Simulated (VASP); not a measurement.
Enthalpies of InSb started in several structure types, each of which keeps its space group, in meV/atom over the zinc blende form. These are PBEsol GGA, VASP's PBE PAW potentials (set 64) (plane waves; VASP) values and carry that method's errors.

```
P (GPa)  NiAs type  zinc blende  rock salt  wurtzite
-------  ---------  -----------  ---------  --------
0              109            0         84        10
5              -93            0       -125        12
10            -262            0       -301        11
20            -575            0       -607        12
30            -861            0       -878         7
```

**Question.** Which of these forms is stable at each pressure?

**Answer.** The zinc blende form is lowest at zero pressure; rock salt takes over from zinc blende near 2 GPa and stays lowest up to 30 GPa, the highest pressure listed (by linear interpolation, static lattice, among these forms alone).

Structures that changed their space group on the way, and pressures that one of them lacks, are left out.
